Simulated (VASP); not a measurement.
# YSe (Fm-3m) in VASP: a series of runs

Runs on YSe. Level: r2SCAN. Tasks: single point.

All numbers are computed with VASP 6.6.1; they aren't measurements. Logs are shortened: lines on timing, memory, paths and dates and some standing lists are left out, and cuts for length are marked.

## Step 1: The cell of the first run

It takes space group Fm-3m (No. 225, cubic). Conventional cell: a = 5.740 Å, b = 5.740 Å, c = 5.740 Å, α = 90.00°, β = 90.00°, γ = 90.00°. Y (site symmetry m-3m) has 6 Se at 2.87 Å within 3.8 Å. Within 3.8 Å of Se (site symmetry m-3m) lie 6 Y at 2.87 Å.

## Step 2: Single point, r2SCAN

Input file POSCAR:

```
YSe
1.0
    0.0000000000      2.8700826029      2.8700826029
    2.8700826029      0.0000000000      2.8700826029
    2.8700826029      2.8700826029      0.0000000000
Y Se
1 1
Direct
    0.0000000000      0.0000000000      0.0000000000
    0.5000000000      0.5000000000      0.5000000000
```

Input file INCAR.step1:

```
SYSTEM = YSe
ALGO = Normal ; EDIFF = 1E-5
ENCUT = 550 ; GGA = PE
GGA_COMPAT = .FALSE. ; ISMEAR = -1
LASPH = .TRUE. ; LCHARG = .FALSE.
LREAL = .FALSE. ; LWAVE = .TRUE.
NBANDS = 16 ; NELM = 120
PREC = Accurate ; SIGMA = 0.1
```

Input file INCAR.step2:

```
SYSTEM = YSe
ALGO = Normal ; EDIFF = 1E-6
ENCUT = 550 ; GGA_COMPAT = .FALSE.
ISIF = 2 ; ISMEAR = -1
ISTART = 1 ; LASPH = .TRUE.
LCHARG = .TRUE. ; LELF = .TRUE.
LMIXTAU = .TRUE. ; LREAL = .FALSE.
LVHAR = .TRUE. ; LWAVE = .FALSE.
METAGGA = R2SCAN ; NBANDS = 16
NELM = 120 ; PREC = Accurate
SIGMA = 0.1
```

Input file KPOINTS:

```
k-points
0
G
  6 6 6
  0 0 0
```

Potentials or basis: VASP PAW PBE potentials, release 64 (Y_sv, Se).

On the command line:

```console
cat potpaw_PBE.64/Y_sv/POTCAR potpaw_PBE.64/Se/POTCAR > POTCAR
cp INCAR.step1 INCAR
mpirun -np 1 vasp_std > vasp.out
cp INCAR.step2 INCAR
mpirun -np 1 vasp_std > vasp.out
```

OUTCAR:

```text
SYSTEM = YSe
   EDIFF = 1E-6
   ENCUT = 550
   ISIF = 2
   ISMEAR = -1
   ISTART = 1
   LASPH = .TRUE.
   LREAL = .FALSE.
   METAGGA = R2SCAN
   NELM = 120
   PREC = Accurate

 ion  position               nearest neighbor table
   1  0.000  0.000  0.000-   2 2.87   2 2.87   2 2.87   2 2.87   2 2.87   2 2.87
   2  0.500  0.500  0.500-   1 2.87   1 2.87   1 2.87   1 2.87   1 2.87   1 2.87

  LATTYP: Found a face centered cubic cell.
 ALAT       =     5.7401652058

  Lattice vectors:

 A1 = (   0.0000000000,   2.8700826029,   2.8700826029)
 A2 = (   2.8700826029,   0.0000000000,   2.8700826029)
 A3 = (   2.8700826029,   2.8700826029,   0.0000000000)

Analysis of symmetry for initial positions (statically):
=====================================================================
 Subroutine PRICEL returns:
 Original cell was already a primitive cell.

 Routine SETGRP: Setting up the symmetry group for a
 face centered cubic supercell.

 Subroutine GETGRP returns: Found 48 space group operations
 (whereof 48 operations were pure point group operations)
 out of a pool of 48 trial point group operations.

The static configuration has the point symmetry O_h .

Analysis of symmetry for dynamics (positions and initial velocities):
=====================================================================
 Subroutine PRICEL returns:
 Original cell was already a primitive cell.

 Routine SETGRP: Setting up the symmetry group for a
 face centered cubic supercell.

 Subroutine GETGRP returns: Found 48 space group operations
 (whereof 48 operations were pure point group operations)
 out of a pool of 48 trial point group operations.

The dynamic configuration has the point symmetry O_h .

 Subroutine INISYM returns: Found 48 space group operations
 (whereof 48 operations are pure point group operations),
 and found     1 'primitive' translations

----------------------------------------------------------------------------------------

                                     Primitive cell

  volume of cell :      47.2839

  direct lattice vectors                    reciprocal lattice vectors
     0.000000000  2.870082603  2.870082603    -0.174211014  0.174211014  0.174211014
     2.870082603  0.000000000  2.870082603     0.174211014 -0.174211014  0.174211014
     2.870082603  2.870082603  0.000000000     0.174211014  0.174211014 -0.174211014

  length of vectors
     4.058909742  4.058909742  4.058909742     0.301742327  0.301742327  0.301742327

  position of ions in fractional coordinates (direct lattice)
     0.000000000  0.000000000  0.000000000
     0.500000000  0.500000000  0.500000000

  ion indices of the primitive-cell ions
   primitive index   ion index
                 1           1
                 2           2

----------------------------------------------------------------------------------------

 KPOINTS: k-points

Automatic generation of k-mesh.
 Grid dimensions read from file:
 generate k-points for:    6    6    6

 Generating k-lattice:

  Cartesian coordinates                     Fractional coordinates (reciprocal lattice)
    -0.029035169  0.029035169  0.029035169     0.166666667  0.000000000  0.000000000
     0.029035169 -0.029035169  0.029035169     0.000000000  0.166666667  0.000000000
     0.029035169  0.029035169 -0.029035169     0.000000000  0.000000000  0.166666667

  Length of vectors
     0.050290388  0.050290388  0.050290388

  Shift w.r.t. Gamma in fractional coordinates (k-lattice)
     0.000000000  0.000000000  0.000000000

 Subroutine IBZKPT returns following result:
 ===========================================

 Found     16 irreducible k-points:

 Following reciprocal coordinates:
            Coordinates               Weight
  0.000000  0.000000  0.000000      1.000000
  0.166667  0.000000  0.000000      8.000000
  0.333333  0.000000  0.000000      8.000000
  0.500000  0.000000  0.000000      4.000000
  0.166667  0.166667  0.000000      6.000000
  0.333333  0.166667  0.000000     24.000000
[... 8 lines left out ...]
 -0.333333  0.333333  0.166667     24.000000
 -0.333333  0.500000  0.166667     12.000000
   k-points           NKPTS =     16   k-points in BZ     NKDIM =     16   number of bands    NBANDS=     16
   number of dos      NEDOS =    301   number of ions     NIONS =      2
   total plane-waves  NPLWV =  32768
   dimension x,y,z NGX =    32 NGY =   32 NGZ =   32
   dimension x,y,z NGXF=    64 NGYF=   64 NGZF=   64
   ions per type =               1   1
   NGX,Y,Z   is equivalent  to a cutoff of  13.11, 13.11, 13.11 a.u.
   NGXF,Y,Z  is equivalent  to a cutoff of  26.21, 26.21, 26.21 a.u.
 SYSTEM =  YSe
   PREC   = accura    normal or accurate (medium, high low for compatibility)
   ISTART =      1    job   : 0-new  1-cont  2-samecut
   ICHARG =      0    charge: 1-file 2-atom 10-const
   ISPIN  =      1    spin polarized calculation?
   LNONCOLLINEAR =      F non collinear calculations
   LSORBIT =      F    spin-orbit coupling
   LASPH  =      T    aspherical Exc in radial PAW
   ENCUT  =  550.0 eV  40.42 Ry    6.36 a.u.   7.76  7.76  7.76*2*pi/ulx,y,z
   NELM   =    120;   NELMIN=  2; NELMDL=  0     # of ELM steps
   EDIFF  = 0.1E-05   stopping-criterion for ELM
   LREAL  =      F    real-space projection
   EDIFFG = 0.1E-04   stopping-criterion for IOM
   NSW    =      0    number of steps for IOM
   IBRION =     -1    ionic relax: 0-MD 1-quasi-New 2-CG
   NFREE  =      0    steps in history (QN), initial steepest desc. (CG)
   ISIF   =      2    stress and relaxation
   ISYM   =      2    0-nonsym 1-usesym 2-fastsym
   POTIM  = 0.5000    time-step for ionic-motion
   TEBEG  =    0.0;   TEEND  =   0.0 temperature during run
   PSTRESS=    0.0 pullay stress
   NELECT =      17.0000    total number of electrons
   NUPDOWN=      -1.0000    fix difference up-down
   EMIN   =  10.00;   EMAX   =-10.00  energy-range for DOS
   EFERMI =   0.00;   METHOD = LEGACY
   ISMEAR =    -1;   SIGMA  =   0.10  broadening in eV -4-tet -1-fermi 0-gaus
   EFERMI_NEDOS =   21; number of points for ismear=-14 and -15
   IALGO  =     38    algorithm
   IMIX   =      4    mixing-type and parameters
     AMIX     =   0.40;   BMIX     =  1.00
     AMIX_MAG =   1.60;   BMIX_MAG =  1.00
  volume/ion in A,a.u.               =      23.64       159.54
  Fermi-wavevector in a.u.,A,eV,Ry     =   1.164090  2.199812 18.437346  1.355107
  Thomas-Fermi vector in A             =   2.300633
   LORBIT       =      0    0 simple, 1 ext, 2 COOP (PROOUT), +10 PAW based schemes
   METAGGA = R2SCAN    functional components
   LHFCALC =     F    Hartree Fock is set to
   AEXX    =    0.0000 exact exchange contribution
   IVDW    =     0    specifies the selected vdW correction
   LEPSILON=     F    determine dielectric tensor
   LRPA    =     F    only Hartree local field effects (RPA)
 non-spin polarized calculation
  energy-cutoff  :      550.00
  volume of cell :       47.28
 maximum number of plane-waves:      1411
   NGX = 15   NGY = 15   NGZ = 15

 number of electron      17.0000000 magnetization

 Free energy of the ion-electron system (eV)
  ---------------------------------------------------
  ext. energy  EPLUGINS =         0.00000000
  ---------------------------------------------------
  free energy    TOTEN  =       -38.65940022 eV

  energy without entropy =      -38.63900053  energy(sigma->0) =      -38.64920037

 E-fermi :   6.2988     XC(G=0): -10.6900

 val. band max:        6.2694460248   @ k =   0.1667   0.0000   0.0000
 cond. band min:       6.5074707746   @ k =   0.1667   0.0000   0.0000
 fundamental gap:      0.2380247497
 Fermi energy:         6.2987869690

 k-point     1 :       0.0000    0.0000    0.0000
  band No.  band energies     occupation
      1     -39.1881      2.00000
      2     -18.4961      2.00000
      3     -18.4961      2.00000
      4     -18.4961      2.00000
      5      -9.7937      2.00000
      6       2.7296      2.00000
[... 8 lines left out ...]
     15      12.7703      0.00000
     16      18.3236      0.00000

 k-point     2 :       0.1667    0.0000    0.0000
  band No.  band energies     occupation
      1     -39.1840      2.00000
      2     -18.5713      2.00000
      3     -18.5002      2.00000
      4     -18.5002      2.00000
      5      -9.5457      2.00000
      6       1.3898      2.00000
[... 8 lines left out ...]
     15      13.6926      0.00000
     16      16.3053      0.00000

 k-point     3 :       0.3333    0.0000    0.0000
  band No.  band energies     occupation
      1     -39.1757      2.00000
      2     -18.7153      2.00000
      3     -18.5085      2.00000
      4     -18.5085      2.00000
      5      -9.0096      2.00000
      6      -0.3540      2.00000
[... 8 lines left out ...]
     15      13.9138      0.00000
     16      13.9932      0.00000

 k-point     4 :       0.5000    0.0000    0.0000
  band No.  band energies     occupation
      1     -39.1715      2.00000
      2     -18.7843      2.00000
      3     -18.5126      2.00000
      4     -18.5126      2.00000
      5      -8.7127      2.00000
      6      -1.0724      2.00000
[... 8 lines left out ...]
     15      12.1926      0.00000
     16      12.1926      0.00000
[... 172 lines left out ...]
 k-point    14 :       0.5000    0.3333    0.1667
  band No.  band energies     occupation
      1     -39.1702      2.00000
      2     -18.6883      2.00000
      3     -18.5835      2.00000
      4     -18.5378      2.00000
      5      -8.9899      2.00000
      6      -0.1859      2.00000
[... 8 lines left out ...]
     15      12.6305      0.00000
     16      13.9626      0.00000

 k-point    15 :      -0.3333    0.3333    0.1667
  band No.  band energies     occupation
      1     -39.1674      2.00000
      2     -18.6939      2.00000
      3     -18.6056      2.00000
      4     -18.5543      2.00000
      5      -8.9070      2.00000
      6      -0.0953      2.00000
[... 8 lines left out ...]
     15      13.6055      0.00000
     16      14.2179      0.00000

 k-point    16 :      -0.3333    0.5000    0.1667
  band No.  band energies     occupation
      1     -39.1661      2.00000
      2     -18.6661      2.00000
      3     -18.6061      2.00000
      4     -18.5908      2.00000
      5      -9.0242      2.00000
      6       0.4284      2.00000
[... 8 lines left out ...]
     15      13.7544      0.00000
     16      15.0067      0.00000

------------------------ aborting loop because EDIFF is reached ----------------------------------------

  FORCE on cell =-STRESS in cart. coord.  units (eV):
  Direction    XX          YY          ZZ          XY          YZ          ZX
  --------------------------------------------------------------------------------------
  -------------------------------------------------------------------------------------
  Total        0.2518173      0.2518173      0.2518173     -0.0000000      0.0000000     -0.0000000
  in kB        8.5326323      8.5326323      8.5326323     -0.0000000      0.0000000     -0.0000000
  external PRESSURE =       8.5326323 kB  Pullay stress =       0.0000000 kB

 VOLUME and BASIS-vectors are now :
 -----------------------------------------------------------------------------
  energy-cutoff  :      550.00
  volume of cell :       47.28
      direct lattice vectors                 reciprocal lattice vectors
     0.000000000  2.870082603  2.870082603    -0.174211014  0.174211014  0.174211014
     2.870082603  0.000000000  2.870082603     0.174211014 -0.174211014  0.174211014
     2.870082603  2.870082603  0.000000000     0.174211014  0.174211014 -0.174211014

 POSITION                                       TOTAL-FORCE (eV/Angst)
 -----------------------------------------------------------------------------------
      0.00000      0.00000      0.00000         0.000000      0.000000      0.000000
      2.87008      2.87008      2.87008        -0.000000     -0.000000     -0.000000
 -----------------------------------------------------------------------------------
    total drift:                                0.000000     -0.000000     -0.000000

  FREE ENERGIE OF THE ION-ELECTRON SYSTEM (eV)
  ---------------------------------------------------
  free  energy   TOTEN  =       -38.6594002201 eV

  energy  without entropy=      -38.6390005275  energy(sigma->0) =      -38.64920037
```

It took 31 s on 1 thread of Intel Xeon 6975P-C (Granite Rapids), shared host; peak memory 0.2 GiB.

Results:

* Free energy: -38.6594 eV
* Pressure: 0.9 GPa
* Band gap on the k mesh: zero (an odd number of electrons rules out a gap without spin polarisation)

Caveat: the PAW data sets were made with another functional, which shifts forces and pressure a little.

[end of part 1 of 2]
